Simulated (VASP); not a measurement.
VASP runs on NiSi$_{2}$ (fluorite) share one base input (PBE GGA, plane waves, VASP's PBE PAW potentials (set 64)) and change the settings named in each case.

POSCAR:
```
NiSi2
1
    0.0000000000     2.7050000000     2.7050000000
    2.7050000000     0.0000000000     2.7050000000
    2.7050000000     2.7050000000     0.0000000000
Si Ni
2 1
Direct
  0.2500000000   0.2500000000   0.2500000000
  0.7500000000   0.7500000000   0.7500000000
  0.0000000000   0.0000000000   0.0000000000
```

**INCAR**
```
# general
SYSTEM   =  NiSi2
PREC     =  Accurate
ENCUT    =  400
LREAL    =  .False.
LASPH    =  .True.

# electronic loop
EDIFF    =  1E-6
NELM     =  100
ALGO     =  Normal
LMAXMIX  =  4

# smearing
ISMEAR   =  1
SIGMA    =  0.1

# functional
GGA      =  PE

# ions
ISIF     =  2

# output
LWAVE    =  .False.
LCHARG   =  .False.
```

KPOINTS:
```
Automatic mesh
0
Gamma
9 9 9
0 0 0
```

POTCAR, in this order: Si Ni (PBE.64 set). Program: vasp_std.

```csv
change,E(σ→0) (eV/atom),pressure (GPa),−TS (eV)
base run,-5.7881,3.28,0.0009
"LDAU = .TRUE., LDAUJ = 0 0, LDAUL = -1 2, LDAUTYPE = 2, LDAUU = 0 1.0",-5.5771,2.45,0.0010
"LDAU = .TRUE., LDAUJ = 0 0, LDAUL = -1 2, LDAUTYPE = 2, LDAUU = 0 2.0",-5.3724,(withheld),(withheld)
"LDAU = .TRUE., LDAUJ = 0 0, LDAUL = -1 2, LDAUTYPE = 2, LDAUU = 0 3.0",-5.1740,0.50,0.0005
"LDAU = .TRUE., LDAUJ = 0 0, LDAUL = -1 2, LDAUTYPE = 2, LDAUU = 0 4.0",-4.9825,(withheld),(withheld)
"LDAU = .TRUE., LDAUJ = 0 0, LDAUL = -1 2, LDAUTYPE = 2, LDAUU = 0 5.0",-4.7984,-1.85,-0.0015
"LDAU = .TRUE., LDAUJ = 0 0, LDAUL = -1 2, LDAUTYPE = 2, LDAUU = 0 6.0",-4.6225,-3.08,-0.0019
"LDAU = .TRUE., LDAUJ = 0 0, LDAUL = -1 2, LDAUTYPE = 2, LDAUU = 0 8.0",-4.2977,-5.94,-0.0009
"LDAU = .TRUE., LDAUJ = 0 0, LDAUL = -1 2, LDAUTYPE = 2, LDAUU = 0 5.0, LMAXMIX = 2",-4.7984,-1.83,-0.0015
```

**Question.** Fill in the missing entries.

**Answer.** 
- LDAU = .TRUE., LDAUJ = 0 0, LDAUL = -1 2, LDAUTYPE = 2, LDAUU = 0 2.0, pressure (GPa): 1.51
- LDAU = .TRUE., LDAUJ = 0 0, LDAUL = -1 2, LDAUTYPE = 2, LDAUU = 0 2.0, −TS (eV): 0.0011
- LDAU = .TRUE., LDAUJ = 0 0, LDAUL = -1 2, LDAUTYPE = 2, LDAUU = 0 4.0, pressure (GPa): -0.64
- LDAU = .TRUE., LDAUJ = 0 0, LDAUL = -1 2, LDAUTYPE = 2, LDAUU = 0 4.0, −TS (eV): -0.0006

Energies of different potentials or functionals have different zeros. With Methfessel–Paxton smearing (ISMEAR = 1), the column −TS is the smearing's correction term, which can have either sign, and not a physical electronic entropy. Its values hold for this 9×9×9 mesh and smearing width.

Left out are runs that ran out of time, are held back, or changed the cell or the kind of run, fixed moments of cells without a moment, rows past the twelfth, gaps on odd meshes, pressures of charged cells and columns that move by less than the noise.

The compound is NiSi2 in the fluorite structure. The cell was not relaxed at this level. The run is not spin-polarised, so no magnetic state was tried.
